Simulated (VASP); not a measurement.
# Cu5C2 in VASP: settings compared

The runs below take Cu5C2 through single point, with optB88-vdW, optB86b-vdW, rev-vdW-DF2.

Program: VASP 6.6.1. These are calculated values, not measurements. Logs are shortened: lines on timing, memory, paths and dates and some standing lists are left out, and cuts for length are marked.

### 1 Starting point

The cell holds a slab with vacuum, 7 atoms: a = 2.556 Å, b = 2.556 Å, c = 23.948 Å, α = 90.00°, β = 90.00°, γ = 120.00°.

The cell was built by a generator and needn't be a form met in nature.

### 2 Single point, optB88-vdW

File INCAR:

```
SYSTEM = Cu5C2
PREC = Accurate
ENCUT = 520
EDIFF = 1E-6
ISMEAR = -1
SIGMA = 0.05
LREAL = .FALSE.
LASPH = .TRUE.
NELM = 60
ALGO = Fast
ISIF = 2
LWAVE = .FALSE.
LCHARG = .TRUE.
GGA = BO
LUSE_VDW = .TRUE.
AGGAC = 0.0
PARAM1 = 0.1833333333
PARAM2 = 0.22
LELF = .TRUE.
LVHAR = .TRUE.
LVACPOTAV = .TRUE.
NBANDS = 40
```

File KPOINTS:

```
Automatic mesh
0
G
  12 12 1
  0 0 0
```

File POSCAR:

```
Cu5C2
1.0
    2.5560000000      0.0000000000      0.0000000000
   -1.2780000000      2.2135609321      0.0000000000
    0.0000000000      0.0000000000     23.9480000000
Cu C
5 2
Direct
    0.0000000000      0.0000000000      0.2714214131
    0.3333333333      0.6666666667      0.3585685652
    0.6666666667      0.3333333333      0.4457157174
    0.0000000000      0.0000000000      0.5328628696
    0.3333333333      0.6666666667      0.6200100217
    0.3333333333      0.6666666667      0.7285785869
    0.6666666667      0.3333333333      0.7285785869
```

Potentials or basis: VASP PAW PBE potentials, release 64 (Cu, C).

The run is started by

```sh
$ cat potpaw_PBE.64/Cu/POTCAR potpaw_PBE.64/C/POTCAR > POTCAR
$ mpirun -np 1 vasp_std > vasp.out
```

OUTCAR:

```text
SYSTEM = Cu5C2
   PREC = Accurate
   ENCUT = 520
   EDIFF = 1E-6
   ISMEAR = -1
   LREAL = .FALSE.
   LASPH = .TRUE.
   NELM = 60
   ISIF = 2
   GGA = BO

 ion  position               nearest neighbor table
   1  0.000  0.000  0.271-   2 2.56   2 2.56   2 2.56
   2  0.333  0.667  0.359-   1 2.56   1 2.56   1 2.56   3 2.56   3 2.56   3 2.56
   3  0.667  0.333  0.446-   2 2.56   4 2.56   2 2.56   4 2.56   4 2.56   2 2.56
   4  0.000  0.000  0.533-   5 2.56   5 2.56   5 2.56   3 2.56   3 2.56   3 2.56
   5  0.333  0.667  0.620-   4 2.56   4 2.56   4 2.56
   6  0.333  0.667  0.729-   7 1.48   7 1.48   7 1.48
   7  0.667  0.333  0.729-   6 1.48   6 1.48   6 1.48

  LATTYP: Found a hexagonal cell.
 ALAT       =     2.5560000000
 C/A-ratio  =     9.3693270736

  Lattice vectors:

 A1 = (   2.5560000000,   0.0000000000,   0.0000000000)
 A2 = (  -1.2780000000,   2.2135609321,   0.0000000000)
 A3 = (   0.0000000000,   0.0000000000,  23.9480000000)

Analysis of symmetry for initial positions (statically):
=====================================================================
 Subroutine PRICEL returns:
 Original cell was already a primitive cell.

 Routine SETGRP: Setting up the symmetry group for a
 hexagonal supercell.

 Subroutine GETGRP returns: Found  6 space group operations
 (whereof  6 operations were pure point group operations)
 out of a pool of 24 trial point group operations.

The static configuration has the point symmetry C_3v.

Analysis of symmetry for dynamics (positions and initial velocities):
=====================================================================
 Subroutine PRICEL returns:
 Original cell was already a primitive cell.

 Routine SETGRP: Setting up the symmetry group for a
 hexagonal supercell.

 Subroutine GETGRP returns: Found  6 space group operations
 (whereof  6 operations were pure point group operations)
 out of a pool of 24 trial point group operations.

The dynamic configuration has the point symmetry C_3v.

 Subroutine INISYM returns: Found  6 space group operations
 (whereof  6 operations are pure point group operations),
 and found     1 'primitive' translations

----------------------------------------------------------------------------------------

                                     Primitive cell

  volume of cell :     135.4945

  direct lattice vectors                    reciprocal lattice vectors
     2.556000000  0.000000000  0.000000000     0.391236307  0.225880387  0.000000000
    -1.278000000  2.213560932  0.000000000     0.000000000  0.451760774  0.000000000
     0.000000000  0.000000000 23.948000000     0.000000000  0.000000000  0.041757140

  length of vectors
     2.556000000  2.556000000 23.948000000     0.451760774  0.451760774  0.041757140

  position of ions in fractional coordinates (direct lattice)
     0.000000000  0.000000000  0.271421413
     0.333333333  0.666666667  0.358568565
     0.666666667  0.333333333  0.445715717
     0.000000000  0.000000000  0.532862870
     0.333333333  0.666666667  0.620010022
     0.333333333  0.666666667  0.728578587
     0.666666667  0.333333333  0.728578587

  ion indices of the primitive-cell ions
   primitive index   ion index
                 1           1
                 2           2
                 3           3
                 4           4
                 5           5
                 6           6
                 7           7

----------------------------------------------------------------------------------------

 KPOINTS: Automatic mesh

Automatic generation of k-mesh.
 Grid dimensions read from file:
 generate k-points for:   12   12    1

 Generating k-lattice:

  Cartesian coordinates                     Fractional coordinates (reciprocal lattice)
     0.032603026  0.018823366  0.000000000     0.083333333  0.000000000  0.000000000
     0.000000000  0.037646731  0.000000000     0.000000000  0.083333333  0.000000000
     0.000000000  0.000000000  0.041757140     0.000000000  0.000000000  1.000000000

  Length of vectors
     0.037646731  0.037646731  0.041757140

  Shift w.r.t. Gamma in fractional coordinates (k-lattice)
     0.000000000  0.000000000  0.000000000

 Subroutine IBZKPT returns following result:
 ===========================================

 Found     19 irreducible k-points:

 Following reciprocal coordinates:
            Coordinates               Weight
  0.000000  0.000000  0.000000      1.000000
  0.083333 -0.000000  0.000000      6.000000
  0.166667  0.000000  0.000000      6.000000
  0.250000  0.000000  0.000000      6.000000
  0.333333  0.000000  0.000000      6.000000
  0.416667  0.000000  0.000000      6.000000
[... 11 lines left out ...]
  0.333333  0.250000  0.000000     12.000000
  0.333333  0.333333  0.000000      2.000000
   k-points           NKPTS =     19   k-points in BZ     NKDIM =     19   number of bands    NBANDS=     40
   number of dos      NEDOS =    301   number of ions     NIONS =      7
   total plane-waves  NPLWV =  72000
   dimension x,y,z NGX =    20 NGY =   20 NGZ =  180
   dimension x,y,z NGXF=    40 NGYF=   40 NGZF=  360
   ions per type =               5   2
   NGX,Y,Z   is equivalent  to a cutoff of  13.01, 13.01, 12.50 a.u.
   NGXF,Y,Z  is equivalent  to a cutoff of  26.02, 26.02, 24.99 a.u.
 SYSTEM =  Cu5C2
   PREC   = accura    normal or accurate (medium, high low for compatibility)
   ISTART =      0    job   : 0-new  1-cont  2-samecut
   ICHARG =      2    charge: 1-file 2-atom 10-const
   ISPIN  =      1    spin polarized calculation?
   LNONCOLLINEAR =      F non collinear calculations
   LSORBIT =      F    spin-orbit coupling
   LASPH  =      T    aspherical Exc in radial PAW
   ENCUT  =  520.0 eV  38.22 Ry    6.18 a.u.   4.75  4.75 44.53*2*pi/ulx,y,z
   NELM   =     60;   NELMIN=  2; NELMDL= -5     # of ELM steps
   EDIFF  = 0.1E-05   stopping-criterion for ELM
   LREAL  =      F    real-space projection
   EDIFFG = 0.1E-04   stopping-criterion for IOM
   NSW    =      0    number of steps for IOM
   IBRION =     -1    ionic relax: 0-MD 1-quasi-New 2-CG
   NFREE  =      0    steps in history (QN), initial steepest desc. (CG)
   ISIF   =      2    stress and relaxation
   ISYM   =      2    0-nonsym 1-usesym 2-fastsym
   POTIM  = 0.5000    time-step for ionic-motion
   TEBEG  =    0.0;   TEEND  =   0.0 temperature during run
   PSTRESS=    0.0 pullay stress
   NELECT =      63.0000    total number of electrons
   NUPDOWN=      -1.0000    fix difference up-down
   EMIN   =  10.00;   EMAX   =-10.00  energy-range for DOS
   EFERMI =   0.00;   METHOD = LEGACY
   ISMEAR =    -1;   SIGMA  =   0.05  broadening in eV -4-tet -1-fermi 0-gaus
   EFERMI_NEDOS =   21; number of points for ismear=-14 and -15
   IALGO  =     68    algorithm
   IMIX   =      4    mixing-type and parameters
     AMIX     =   0.40;   BMIX     =  1.00
     AMIX_MAG =   1.60;   BMIX_MAG =  1.00
  volume/ion in A,a.u.               =      19.36       130.62
  Fermi-wavevector in a.u.,A,eV,Ry     =   1.268278  2.396698 21.885370  1.608529
  Thomas-Fermi vector in A             =   2.401381
   LORBIT       =      0    0 simple, 1 ext, 2 COOP (PROOUT), +10 PAW based schemes
   GGA     = BO    functional components
   LHFCALC =     F    Hartree Fock is set to
   AEXX    =    0.0000 exact exchange contribution
   IVDW_NL    =     1    kernel type
   BPARAM     = 6.3000
   IVDW    =     0    specifies the selected vdW correction
   LEPSILON=     F    determine dielectric tensor
   LRPA    =     F    only Hartree local field effects (RPA)
 non-spin polarized calculation
 RMM-DIIS sequential band-by-band and
  energy-cutoff  :      520.00
  volume of cell :      135.49
 maximum number of plane-waves:      3689
 NGX is ok and might be reduce to    20
   NGX =  9   NGY =  9   NGZ = 89

 number of electron      63.0000007 magnetization

 Free energy of the ion-electron system (eV)
  ---------------------------------------------------
  ext. energy  EPLUGINS =         0.00000000
  ---------------------------------------------------
  free energy    TOTEN  =       -18.45895807 eV

  energy without entropy =      -18.44051694  energy(sigma->0) =      -18.44973750

 E-fermi :   2.0305     XC(G=0):  -7.9865

 val. band max:        2.0228243836   @ k =   0.1667   0.1667   0.0000
 cond. band min:       2.1083705268   @ k =   0.2500   0.0833   0.0000
 fundamental gap:      0.0855461432
 Fermi energy:         2.0305084188

 k-point     1 :       0.0000    0.0000    0.0000
  band No.  band energies     occupation
      1     -17.5548      2.00000
      2      -7.0445      2.00000
      3      -6.6108      2.00000
      4      -5.8636      2.00000
      5      -4.6287      2.00000
      6      -3.5134      2.00000
[... 32 lines left out ...]
     39       8.7500      0.00000
     40       8.7532      0.00000

 k-point     2 :       0.0833   -0.0000    0.0000
  band No.  band energies     occupation
      1     -17.4013      2.00000
      2      -6.8269      2.00000
      3      -6.4090      2.00000
      4      -5.6608      2.00000
      5      -4.4321      2.00000
      6      -3.3370      2.00000
[... 32 lines left out ...]
     39       8.7892      0.00000
     40       9.3462      0.00000

 k-point     3 :       0.1667    0.0000    0.0000
  band No.  band energies     occupation
      1     -16.9429      2.00000
      2      -6.1925      2.00000
      3      -5.8169      2.00000
      4      -5.0717      2.00000
      5      -4.2228      2.00000
      6      -3.8832      2.00000
[... 638 lines left out ...]
  band No.  band energies     occupation
      1     -12.2900      2.00000
      2     -10.4890      2.00000
      3      -7.9773      2.00000
      4      -2.2414      2.00000
      5      -2.2188      2.00000
      6      -2.0746      2.00000
[... 32 lines left out ...]
     39       8.6867      0.00000
     40       9.1682      0.00000

 k-point    19 :       0.3333    0.3333    0.0000
  band No.  band energies     occupation
      1     -11.1966      2.00000
      2     -11.1795      2.00000
      3      -8.6817      2.00000
      4      -2.0082      2.00000
      5      -1.9867      2.00000
      6      -1.9530      2.00000
[... 32 lines left out ...]
     39       8.0089      0.00000
     40       8.6834      0.00000

------------------------ aborting loop because EDIFF is reached ----------------------------------------

  FORCE on cell =-STRESS in cart. coord.  units (eV):
  Direction    XX          YY          ZZ          XY          YZ          ZX
  --------------------------------------------------------------------------------------
  -------------------------------------------------------------------------------------
  Total       -4.1860858     -4.1860858      0.2245548      0.0000000      0.0000000      0.0000000
  in kB      -49.4990804    -49.4990804      2.6552858      0.0000000      0.0000000      0.0000000
  external PRESSURE =     -32.1142917 kB  Pullay stress =       0.0000000 kB

 VOLUME and BASIS-vectors are now :
 -----------------------------------------------------------------------------
  energy-cutoff  :      520.00
  volume of cell :      135.49
      direct lattice vectors                 reciprocal lattice vectors
     2.556000000  0.000000000  0.000000000     0.391236307  0.225880387  0.000000000
    -1.278000000  2.213560932  0.000000000     0.000000000  0.451760774  0.000000000
     0.000000000  0.000000000 23.948000000     0.000000000  0.000000000  0.041757140

 POSITION                                       TOTAL-FORCE (eV/Angst)
 -----------------------------------------------------------------------------------
      0.00000      0.00000      6.50000        -0.000000      0.000000      0.007182
     -0.00000      1.47571      8.58700         0.000000     -0.000000      0.015803
      1.27800      0.73785     10.67400        -0.000000      0.000000      0.022132
      0.00000      0.00000     12.76100        -0.000000     -0.000000      0.066151
     -0.00000      1.47571     14.84800        -0.000000      0.000000     -0.310659
     -0.00000      1.47571     17.44800        -0.000000      0.000000      0.005750
      1.27800      0.73785     17.44800        -0.000000      0.000000      0.193640
 -----------------------------------------------------------------------------------
    total drift:                                0.000003     -0.000001      0.014507

  FREE ENERGIE OF THE ION-ELECTRON SYSTEM (eV)
  ---------------------------------------------------
  free  energy   TOTEN  =       -18.4589580702 eV

  energy  without entropy=      -18.4405169375  energy(sigma->0) =      -18.44973750

Total vdW correction in eV:     11.9077356
```

Wall time 4.7 min (1 thread of Intel Xeon 6975P-C (Granite Rapids), shared host); peak memory 0.67 GiB.

What came out:

```
Free energy            : -18.4590 eV
Largest force          : 0.311 eV/Å
Band gap on the k mesh : none (metal or under the smearing width)
```

Forces in eV/Å, atoms in the order of the input:
```
Cu   0.000  0.000  0.007
Cu   0.000  0.000  0.016
Cu   0.000  0.000  0.022
Cu   0.000  0.000  0.066
Cu   0.000  0.000 -0.311
C    0.000  0.000  0.006
C    0.000  0.000  0.194
```

Caveat: the PAW data sets were made with another functional, which shifts forces and pressure a little.

### 3 Single point, optB86b-vdW

Edit INCAR of step 2 so:

```diff
@@ -13,7 +13,7 @@
 LCHARG = .TRUE.
-GGA = BO
+GGA = MK
 LUSE_VDW = .TRUE.
 AGGAC = 0.0
-PARAM1 = 0.1833333333
-PARAM2 = 0.22
+PARAM1 = 0.1234
+PARAM2 = 1.0
 LELF = .TRUE.
```

KPOINTS is that of step 2.

POSCAR is that of step 2.

Potentials or basis: VASP PAW PBE potentials, release 64 (Cu, C).

The run is started by

```sh
$ cat potpaw_PBE.64/Cu/POTCAR potpaw_PBE.64/C/POTCAR > POTCAR
$ mpirun -np 1 vasp_std > vasp.out
```

It took 4.6 min on 1 thread of Intel Xeon 6975P-C (Granite Rapids), shared host; peak memory 0.67 GiB.

It converged, with:

- Free energy: -19.5503 eV
- Largest force: 0.322 eV/Å
- Band gap on the k mesh: none (metal or under the smearing width)

Forces on the atoms (eV/Å):
```
Cu   0.000  0.000  0.110
Cu   0.000  0.000  0.016
Cu   0.000  0.000  0.023
Cu   0.000  0.000  0.070
Cu   0.000  0.000 -0.322
C    0.000  0.000 -0.031
C    0.000  0.000  0.134
```

Levels at points of the mesh, in eV from the Fermi level:
```
           k point  band 28  band 29  band 30  band 31  band 32  band 33  band 34  band 35  band 36  band 37
(0.00, 0.00, 0.00)    -2.04    -2.04    -1.82    -1.82    -1.67    -1.67    -0.77     0.37     2.90     3.70
(0.50, 0.00, 0.00)    -1.52    -1.40    -0.57     0.13     0.72     1.17     1.50     1.79     4.10     4.96
```

Caveat: the PAW data sets were made with another functional, which shifts forces and pressure a little.

### 4 Single point, rev-vdW-DF2

Edit INCAR of step 3 so:

```diff
@@ -17,3 +17,4 @@
 PARAM1 = 0.1234
-PARAM2 = 1.0
+PARAM2 = 0.711357
+ZAB_VDW = -1.8867
 LELF = .TRUE.
```

KPOINTS is that of step 3.

POSCAR is that of step 3.

The run is started by

```sh
$ cat potpaw_PBE.64/Cu/POTCAR potpaw_PBE.64/C/POTCAR > POTCAR
$ mpirun -np 1 vasp_std > vasp.out
```

It took 3.9 min on 1 thread of Intel Xeon 6975P-C (Granite Rapids), shared host; peak memory 0.65 GiB.

Results (log left out):

- Free energy: -21.3235 eV
- Largest force: 0.316 eV/Å
- Band gap on the k mesh: none (metal or under the smearing width)

Forces in eV/Å, atoms in the order of the input:
```
Cu   0.000  0.000  0.086
Cu   0.000  0.000  0.018
Cu   0.000  0.000  0.023
Cu   0.000  0.000  0.067
Cu   0.000  0.000 -0.316
C    0.000  0.000 -0.026
C    0.000  0.000  0.147
```

Levels at points of the mesh, in eV from the Fermi level:
| k point | band 28 | band 29 | band 30 | band 31 | band 32 | band 33 | band 34 | band 35 | band 36 | band 37 |
| --- | --- | --- | --- | --- | --- | --- | --- | --- | --- | --- |
| (0.00, 0.00, 0.00) | -2.05 | -2.05 | -1.82 | -1.82 | -1.67 | -1.67 | -0.77 | 0.36 | 3.11 | 3.84 |
| (0.50, 0.00, 0.00) | -1.53 | -1.41 | -0.56 | 0.13 | 0.73 | 1.18 | 1.51 | 1.79 | 4.10 | 4.95 |

Caveat: the PAW data sets were made with another functional, which shifts forces and pressure a little.

### 5 Summary

```csv
level,gap on the mesh (eV),largest force (eV/Å)
optB88-vdW,none,0.31
optB86b-vdW,none,0.32
rev-vdW-DF2,none,0.32
```

Alike in all rows: task single point; potentials or basis VASP PAW PBE potentials, release 64 (Cu, C); no spin polarisation; cell as given; k mesh 12 × 12 × 1; cutoff (eV) 520; smearing fermi-dirac 0.05 eV.

Every run on the cell as given and a fine mesh finds a metal.

Caveats: the PAW data sets were made with another functional, which shifts forces and pressure a little.

Absolute energies hang on the potentials; compare differences alone.
